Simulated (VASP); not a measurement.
```
Ru
1.0
    1.33826    -2.31793     0.00000
    1.33826     2.31793     0.00000
    0.00000     0.00000     4.22084
Ru
2
Cartesian
  1.33826   0.77264   1.05521
  1.33826  -0.77264   3.16563
```

Computed with LDA (Ceperley-Alder, Perdew-Zunger), VASP's LDA PAW potentials (set 64) (plane waves; VASP). Numerical set-up: 480 eV cut-off, 18×18×10 Γ-centred mesh, first-order Methfessel-Paxton smearing of 0.10 eV, potentials Ru_pv.

Each row applies one change to this cell, which was relaxed at other settings and keeps the small stress of the first row; at a fixed cut-off the stress holds a Pulay part, so it need not integrate to ΔE exactly. Stress is in GPa, positive when the cell is compressed.

```json
[
 {"change": "none", "ΔE (meV/atom)": "0.0", "σxx": "0.35", "σyy": "0.35", "σzz": "1.61", "largest shear component, with its sign (GPa)": "0.00", "largest force (eV/Å)": "0.000"},
 {"change": "biaxial strain of +0.5 % in the xy plane", "ΔE (meV/atom)": "1.3", "σxx": "-3.83", "σyy": "-3.83", "σzz": "-0.60", "largest shear component, with its sign (GPa)": "0.00", "largest force (eV/Å)": "0.000"},
 {"change": "biaxial strain of -0.5 % in the xy plane", "ΔE (meV/atom)": "2.2", "σxx": "4.80", "σyy": "4.80", "σzz": "3.90", "largest shear component, with its sign (GPa)": "0.00", "largest force (eV/Å)": "0.000"},
 {"change": "biaxial strain of +1.0 % in the xy plane", "ΔE (meV/atom)": "6.0", "σxx": "-7.77", "σyy": "-7.77", "σzz": "-2.69", "largest shear component, with its sign (GPa)": "0.00", "largest force (eV/Å)": "0.000"},
 {"change": "biaxial strain of -1.0 % in the xy plane", "ΔE (meV/atom)": "8.0", "σxx": "9.57", "σyy": "9.57", "σzz": "6.23", "largest shear component, with its sign (GPa)": "0.00", "largest force (eV/Å)": "0.000"},
 {"change": "biaxial strain of +1.5 % in the xy plane", "ΔE (meV/atom)": "13.8", "σxx": "-11.49", "σyy": "-11.49", "σzz": "-4.65", "largest shear component, with its sign (GPa)": "0.00", "largest force (eV/Å)": "0.000"},
 {"change": "biaxial strain of -1.5 % in the xy plane", "ΔE (meV/atom)": "17.8", "σxx": "14.69", "σyy": "14.69", "σzz": "8.58", "largest shear component, with its sign (GPa)": "0.00", "largest force (eV/Å)": "0.000"},
 {"change": "biaxial strain of +2.0 % in the xy plane", "ΔE (meV/atom)": "24.7", "σxx": "-15.00", "σyy": "-15.00", "σzz": "-6.49", "largest shear component, with its sign (GPa)": "0.00", "largest force (eV/Å)": "0.000"},
 {"change": "biaxial strain of -2.0 % in the xy plane", "ΔE (meV/atom)": "?", "σxx": "?", "σyy": "?", "σzz": "?", "largest shear component, with its sign (GPa)": "?", "largest force (eV/Å)": "?"},
 {"change": "biaxial strain of +2.5 % in the xy plane", "ΔE (meV/atom)": "38.5", "σxx": "-18.28", "σyy": "-18.28", "σzz": "-8.18", "largest shear component, with its sign (GPa)": "0.00", "largest force (eV/Å)": "0.000"},
 {"change": "biaxial strain of -2.5 % in the xy plane", "ΔE (meV/atom)": "?", "σxx": "?", "σyy": "?", "σzz": "?", "largest shear component, with its sign (GPa)": "?", "largest force (eV/Å)": "?"},
 {"change": "biaxial strain of +3.0 % in the xy plane", "ΔE (meV/atom)": "55.0", "σxx": "-21.37", "σyy": "-21.37", "σzz": "-9.82", "largest shear component, with its sign (GPa)": "0.00", "largest force (eV/Å)": "0.000"},
 {"change": "biaxial strain of -3.0 % in the xy plane", "ΔE (meV/atom)": "73.6", "σxx": "32.00", "σyy": "32.00", "σzz": "16.28", "largest shear component, with its sign (GPa)": "0.00", "largest force (eV/Å)": "0.000"}
]
```

**Question.** Complete the blanks.

**Answer.** 
- biaxial strain of -2.5 % in the xy plane, ΔE (meV/atom): 50.5
- biaxial strain of -2.5 % in the xy plane, σxx: 25.91
- biaxial strain of -2.5 % in the xy plane, σyy: 25.91
- biaxial strain of -2.5 % in the xy plane, σzz: 13.56
- biaxial strain of -2.5 % in the xy plane, largest shear component, with its sign (GPa): 0.00
- biaxial strain of -2.5 % in the xy plane, largest force (eV/Å): 0.000
- biaxial strain of -2.0 % in the xy plane, ΔE (meV/atom): 31.9
- biaxial strain of -2.0 % in the xy plane, σxx: 20.15
- biaxial strain of -2.0 % in the xy plane, σyy: 20.15
- biaxial strain of -2.0 % in the xy plane, σzz: 10.99
- biaxial strain of -2.0 % in the xy plane, largest shear component, with its sign (GPa): 0.00
- biaxial strain of -2.0 % in the xy plane, largest force (eV/Å): 0.000

Failed runs are left out, and for metals the shear rows, which the mesh's noise covers.

The compound is Ru in the hcp structure.
